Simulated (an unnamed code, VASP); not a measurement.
## LiCu4Bi in two plane-wave programs

Wanted: the spread between two codes on one cell, functional and k mesh. The cell is taken from a series of runs on this material, whose earlier steps may have relaxed, scaled, displaced or heated it; both programs get it as it stands.

Method: plane waves, with VASP 6.6.1 beside it; PBEsol, in the unnamed code.

### Step 1. The starting structure

The structure is cubic, space group F-43m (No. 216). Conventional cell: a = 7.279 Å, b = 7.279 Å, c = 7.279 Å, α = 90.00°, β = 90.00°, γ = 90.00°. Nearest to Bi lie 12 Cu at 3.02 Å and 4 Li at 3.15 Å. Nearest to Cu lie 6 Cu at 2.54 to 2.61 Å and 3 Li at 3.01 Å and 3 Bi at 3.02 Å. Nearest to Li lie 12 Cu at 3.01 Å and 4 Bi at 3.15 Å. Farther neighbours are not listed.

As a file:

```xyz
6
Lattice="0.0000 3.6395 3.6395 3.6395 0.0000 3.6395 3.6395 3.6395 0.0000" Properties=species:S:1:pos:R:3 pbc="T T T"
Bi    0.0000    0.0000    0.0000
Cu    2.7413    2.7413    4.5377
Cu    2.7413    4.5377    2.7413
Cu    4.5377    4.5377    4.5377
Cu    4.5377    2.7413    2.7413
Li    1.8197    1.8197    1.8197
```

### Step 2. VASP: relaxation of cell and atoms, PBEsol

The relaxed volume is the usual yardstick between codes: in a stiff, nearly cubic crystal its relative difference is about their pressure difference at one cell divided by the bulk modulus.

Lines of VASP's logs that name or quote its potential files are left out.

Contents of INCAR:

```
SYSTEM = LiCu4Bi
ALGO = Normal ; EDIFF = 1E-6
EDIFFG = -0.015 ; ENCUT = 600
GGA = PS ; IBRION = 2
ISIF = 3 ; ISMEAR = -1
ISPIN = 2 ; LASPH = .TRUE.
LCHARG = .FALSE. ; LMAXMIX = 4
LORBIT = 11 ; LREAL = .FALSE.
LWAVE = .FALSE. ; MAGMOM = 0 0.6 0.6 0.6 0.6 0
NELM = 150 ; NSW = 90
PREC = Accurate ; SIGMA = 0.05
```

Contents of POSCAR:

```
LiCu4Bi
1.0
    0.0000000000      3.6395000000      3.6395000000
    3.6395000000      0.0000000000      3.6395000000
    3.6395000000      3.6395000000      0.0000000000
Bi Cu Li
1 4 1
Direct
    0.0000000000      0.0000000000      0.0000000000
    0.6234000000      0.6234000000      0.1298000000
    0.6234000000      0.1298000000      0.6234000000
    0.6234000000      0.6234000000      0.6234000000
    0.1298000000      0.6234000000      0.6234000000
    0.2500000000      0.2500000000      0.2500000000
```

Contents of KPOINTS:

```
k-points
0
G
  6 6 6
  0 0 0
```

The projector-augmented-wave data sets are Bi_d, Cu and Li_sv (PBE family, release 64).

Command:

```
> mpirun -np 1 vasp_std > vasp.out
```

Numbers of over 12 decimals in the logs are rounded to 6 here.

The log of the run:

```text
[banner, memory and clock lines left out]
POSCAR found type information on POSCAR BiCuLi
 POSCAR found :  3 types and       6 ions
|                                                                             |
|                                                                             |
|     You enforced a specific xc type in the INCAR file but a different       |
|     [... a line on the potential file left out ...]
|     I HOPE YOU KNOW WHAT YOU ARE DOING!                                     |
|                                                                             |

 LDA part: xc-table for (Slater+PW92), standard interpolation
 POSCAR, INCAR and KPOINTS ok, starting setup
 FFT: planning ... GRIDC
 FFT: planning ... GRID_SOFT
 FFT: planning ... GRID
 WAVECAR not read
 entering main loop
N       E                     dE             d eps       ncg     rms          rms(c)
DAV:   1     0.601697325515E+03    0.60170E+03   -0.30172E+04  2432   0.269E+03
DAV:   2     0.480147984240E+02   -0.55368E+03   -0.54106E+03  2432   0.541E+02
DAV:   3    -0.219960967548E+02   -0.70011E+02   -0.66368E+02  2592   0.226E+02
DAV:   4    -0.272982762367E+02   -0.53022E+01   -0.52333E+01  4282   0.582E+01
DAV:   5    -0.277323880020E+02   -0.43411E+00   -0.42985E+00  4214   0.117E+01    0.196E+01
DAV:   6    -0.289378809801E+02   -0.12055E+01   -0.80911E+01  3092   0.153E+02    0.145E+01
DAV:   7    -0.236959034133E+02    0.52420E+01   -0.18798E+01  2944   0.764E+01    0.235E+00
DAV:   8    -0.236826171694E+02    0.13286E-01   -0.26148E+00  4002   0.212E+01    0.223E+00
DAV:   9    -0.236165548544E+02    0.66062E-01   -0.47063E-01  3386   0.105E+01    0.204E-01
DAV:  10    -0.236156565387E+02    0.89832E-03   -0.19876E-02  3526   0.166E+00    0.135E-01
DAV:  11    -0.236154826203E+02    0.17392E-03   -0.14127E-03  4088   0.445E-01    0.567E-02
DAV:  12    -0.236154940724E+02   -0.11452E-04   -0.18982E-04  3852   0.222E-01    0.231E-02
DAV:  13    -0.236154914200E+02    0.26523E-05   -0.22211E-05  3684   0.466E-02    0.144E-02
DAV:  14    -0.236154891893E+02    0.22307E-05   -0.11545E-05  3216   0.575E-02    0.183E-03
DAV:  15    -0.236154891103E+02    0.78991E-07   -0.93360E-07  1700   0.139E-02
   1 F= -.23615489E+02 E0= -.23609553E+02  d E =-.236155E+02  mag=    -0.0000
[...]
2 F= -.23871455E+02 E0= -.23864442E+02  d E =-.255966E+00  mag=     0.0000
[...]
3 F= -.23875175E+02 E0= -.23868098E+02  d E =-.259685E+00  mag=    -0.0000
       N       E                     dE             d eps       ncg     rms          rms(c)
DAV:   1    -0.238753132150E+02   -0.13771E-03   -0.37546E-01  2528   0.300E+00    0.493E-02
DAV:   2    -0.238759276511E+02   -0.61444E-03   -0.68056E-03  3736   0.782E-01    0.395E-02
DAV:   3    -0.238759129050E+02    0.14746E-04   -0.57366E-05  3600   0.740E-02    0.272E-02
DAV:   4    -0.238759005819E+02    0.12323E-04   -0.17472E-05  3736   0.514E-02    0.959E-03
DAV:   5    -0.238758994588E+02    0.11231E-05   -0.91132E-06  2752   0.489E-02    0.464E-03
DAV:   6    -0.238758990289E+02    0.42997E-06   -0.11956E-06  1396   0.183E-02
   4 F= -.23875899E+02 E0= -.23868788E+02  d E =-.724445E-03  mag=     0.0000
[... lines that VASP prints between these steps are left out, but for these:]
 reached required accuracy - stopping structural energy minimisation
```

From OUTCAR (step 2):

```text
 ion  position               nearest neighbor table
   1  0.000  0.000  0.000-   2 3.02   2 3.02   3 3.02   5 3.02   3 3.02   5 3.02   4 3.02   4 3.02
                             4 3.02   2 3.02   3 3.02   5 3.02   6 3.15   6 3.15   6 3.15   6 3.15
   2  0.623  0.623  0.130-   3 2.54   4 2.54   5 2.54   3 2.61   5 2.61   4 2.61   1 3.02   1 3.02
                             1 3.02
   3  0.623  0.130  0.623-   2 2.54   4 2.54   5 2.54   5 2.61   2 2.61   4 2.61   1 3.02   1 3.02
                             1 3.02
   4  0.623  0.623  0.623-   2 2.54   3 2.54   5 2.54   5 2.61   3 2.61   2 2.61   1 3.02   1 3.02
                             1 3.02
   5  0.130  0.623  0.623-   2 2.54   3 2.54   4 2.54   3 2.61   2 2.61   4 2.61   1 3.02   1 3.02
                             1 3.02
   6  0.250  0.250  0.250-   1 3.15   1 3.15   1 3.15   1 3.15

The overall configuration has the point symmetry T_d .

----------------------------------------------------------------------------------------

  volume of cell :      96.4173

  direct lattice vectors                    reciprocal lattice vectors
     0.000000000  3.639500000  3.639500000    -0.137381508  0.137381508  0.137381508
     3.639500000  0.000000000  3.639500000     0.137381508 -0.137381508  0.137381508
     3.639500000  3.639500000  0.000000000     0.137381508  0.137381508 -0.137381508

[...]
6     -15.3657      1.00000
      7      -4.0715      1.00000
      8       0.7828      1.00000
      9       1.8348      1.00000
     10       2.9701      1.00000
     11       3.2403      1.00000
     12       3.4444      1.00000
     13       3.7150      1.00000
     14       3.7816      1.00000
     15       3.9564      1.00000
     16       3.9846      1.00000
     17       4.0239      1.00000
     18       4.0978      1.00000
     19       4.2723      1.00000
     20       4.4534      1.00000
     21       4.6460      1.00000
     22       4.8280      1.00000
     23       4.8838      1.00000
     24       4.8898      1.00000
     25       4.9574      1.00000
     26       5.0831      1.00000
     27       5.2281      1.00000
     28       5.3114      1.00000
     29       5.4181      1.00000
     30       6.2076      1.00000
     31       6.4236      1.00000
     32       9.3049      0.00000
     33       9.6961      0.00000
     34      10.6546      0.00000
     35      11.8570      0.00000
     36      12.1720      0.00000
     37      13.8582      0.00000
     38      14.7743      0.00000

 k-point    13 :       0.5000    0.5000    0.0000
  band No.  band energies     occupation
      1     -38.2078      1.00000
      2     -15.3723      1.00000
      3     -15.3713      1.00000
      4     -15.3665      1.00000
      5     -15.3646      1.00000
      6     -15.3646      1.00000
      7      -4.0399      1.00000
      8       1.0049      1.00000
      9       2.4253      1.00000
     10       2.6796      1.00000
     11       2.6796      1.00000
     12       3.4892      1.00000
     13       3.7987      1.00000
     14       3.8491      1.00000
     15       3.8608      1.00000
     16       3.8608      1.00000
     17       4.1693      1.00000
     18       4.3106      1.00000
     19       4.3983      1.00000
     20       4.3983      1.00000
     21       4.4673      1.00000
     22       4.5392      1.00000
     23       4.6659      1.00000
     24       4.6659      1.00000
     25       5.1233      1.00000
     26       5.1372      1.00000
     27       5.1372      1.00000
     28       5.1695      1.00000
     29       5.1700      1.00000
     30       6.3452      1.00000
     31       6.3452      1.00000
     32       7.2539      0.85212
     33      12.2273      0.00000
     34      13.2767      0.00000
     35      13.2767      0.00000
     36      13.9199      0.00000
     37      14.3919      0.00000
     38      14.5585      0.00000

 k-point    14 :       0.5000    0.3333    0.1667
  band No.  band energies     occupation
      1     -38.2078      1.00000
      2     -15.3708      1.00000
      3     -15.3693      1.00000
      4     -15.3685      1.00000
      5     -15.3660      1.00000
      6     -15.3660      1.00000
      7      -4.2028      1.00000
      8       0.8066      1.00000
      9       2.3195      1.00000
     10       2.7798      1.00000
     11       3.0780      1.00000
     12       3.5599      1.00000
     13       3.5746      1.00000
     14       3.7533      1.00000
     15       3.8438      1.00000
     16       4.0164      1.00000
     17       4.1044      1.00000
     18       4.2934      1.00000
     19       4.3171      1.00000
     20       4.5801      1.00000
     21       4.6641      1.00000
     22       4.7919      1.00000
     23       4.8864      1.00000
     24       4.9476      1.00000
     25       5.0657      1.00000
     26       5.1924      1.00000
     27       5.2578      1.00000
     28       5.2911      1.00000
     29       5.6374      1.00000
     30       5.8783      1.00000
     31       7.0654      0.99601
     32       8.0602      0.00000
     33       9.3490      0.00000
     34      11.1008      0.00000
     35      12.2312      0.00000
     36      12.6056      0.00000
     37      13.0438      0.00000
     38      14.5831      0.00000

 k-point    15 :      -0.3333    0.3333    0.1667
  band No.  band energies     occupation
      1     -38.2078      1.00000
      2     -15.3709      1.00000
      3     -15.3688      1.00000
      4     -15.3678      1.00000
      5     -15.3671      1.00000
      6     -15.3652      1.00000
      7      -4.0715      1.00000
      8       0.7533      1.00000
      9       2.0109      1.00000
     10       2.6615      1.00000
     11       3.2715      1.00000
     12       3.6232      1.00000
     13       3.7046      1.00000
     14       3.7473      1.00000
     15       3.8888      1.00000
     16       3.9572      1.00000
     17       4.0774      1.00000
     18       4.1605      1.00000
     19       4.2890      1.00000
     20       4.4586      1.00000
     21       4.5474      1.00000
     22       4.7748      1.00000
     23       4.8402      1.00000
     24       4.9440      1.00000
     25       4.9888      1.00000
     26       5.1030      1.00000
     27       5.2302      1.00000
     28       5.2905      1.00000
     29       5.5205      1.00000
     30       5.7978      1.00000
     31       7.3233      0.58970
     32       8.2553      0.00000
     33       9.7229      0.00000
     34      11.2603      0.00000
     35      11.4359      0.00000
     36      12.8736      0.00000
     37      14.1208      0.00000
     38      14.7065      0.00000

------------------------ aborting loop because EDIFF is reached ----------------------------------------

  FORCE on cell =-STRESS in cart. coord.  units (eV):
  Direction    XX          YY          ZZ          XY          YZ          ZX
  --------------------------------------------------------------------------------------
  augment   527.20563   527.20563   527.20563    -0.00004    -0.00004    -0.00004
  -------------------------------------------------------------------------------------
  Total       -0.0017166     -0.0017166     -0.0017166     -0.0000000      0.0000000      0.0000000
  in kB       -0.0316776     -0.0316776     -0.0316776     -0.0000000      0.0000000      0.0000000
  external PRESSURE =      -0.0316776 kB  Pullay stress =       0.0000000 kB

 VOLUME and BASIS-vectors are now :
 -----------------------------------------------------------------------------
  energy-cutoff  :      600.00
  volume of cell :       86.82
      direct lattice vectors                 reciprocal lattice vectors
    -0.000000000  3.514538090  3.514538090    -0.142266206  0.142266206  0.142266206
     3.514538090  0.000000000  3.514538090     0.142266206 -0.142266206  0.142266206
     3.514538090  3.514538090  0.000000000     0.142266206  0.142266206 -0.142266206

 POSITION                                       TOTAL-FORCE (eV/Angst)
 -----------------------------------------------------------------------------------
      7.02908      3.51454      3.51454         0.000000      0.000000      0.000000
      2.64377      2.64377      4.38531        -0.003641     -0.003641      0.003641
      2.64377      4.38531      2.64377        -0.003641      0.003641     -0.003641
      4.38531      4.38531      4.38531         0.003641      0.003641      0.003641
      4.38531      2.64377      2.64377         0.003641     -0.003641     -0.003641
      1.75727      1.75727      1.75727         0.000000      0.000000      0.000000
 -----------------------------------------------------------------------------------
    total drift:                               -0.000001     -0.000001     -0.000001

  FREE ENERGIE OF THE ION-ELECTRON SYSTEM (eV)
  ---------------------------------------------------
  free  energy   TOTEN  =       -23.8758990289 eV

  energy  without entropy=      -23.8616777674  energy(sigma->0) =      -23.86878840

 reached required accuracy - stopping structural energy minimisation

 total charge
# of ion       s       p       d       tot
------------------------------------------
    1        1.467   1.434   9.956  12.857
    2        0.462   0.371   9.189  10.022
    3        0.462   0.371   9.189  10.022
    4        0.462   0.371   9.189  10.022
    5        0.462   0.371   9.189  10.022
    6        2.018   0.057   0.000   2.076
--------------------------------------------------
tot          5.335   2.975  46.710  55.020

 magnetization (x)
# of ion       s       p       d       tot
------------------------------------------
    1        0.000  -0.000   0.000   0.000
    2       -0.000  -0.000   0.000  -0.000
    3       -0.000  -0.000   0.000  -0.000
    4       -0.000  -0.000   0.000  -0.000
    5       -0.000  -0.000   0.000  -0.000
    6       -0.000   0.000   0.000   0.000
--------------------------------------------------
tot          0.000  -0.000   0.000   0.000

[... 1 further part left out ...]
```

CONTCAR:

```
LiCu4Bi
   1.00000000000000
    -0.0000000000000000    3.5145380897178651    3.5145380897178651
     3.5145380897178651    0.0000000000000000    3.5145380897178651
     3.5145380897178651    3.5145380897178651    0.0000000000000000
  Bi              Cu              Li
     1     4     1
Direct
     0.0000000000000000    1.0000000000000000    1.0000000000000000
     0.6238807240548238    0.6238807240548238    0.1283578278355217
     0.6238807240548238    0.1283578278355217    0.6238807240548238
     0.6238807240548238    0.6238807240548238    0.6238807240548238
     0.1283578278355217    0.6238807240548238    0.6238807240548238
     0.2500000000000000    0.2500000000000000    0.2500000000000000
```

(Continued in part 2 of 2.)

[Lines on the potential files, build, host, timing and source positions are cut from VASP's logs without a mark.]

[Logs are printed without paths, hosts, clocks, repeated set-up lines and the standing remarks that a program may print on its own settings, such as how far it seeks lower states.]

[Hosts, paths, dates, database ids (printed as entryN), source tags and the programs' standing remarks are cut or masked in the printed files.]

[VASP runs that did not converge can be left out without a line of their own.]
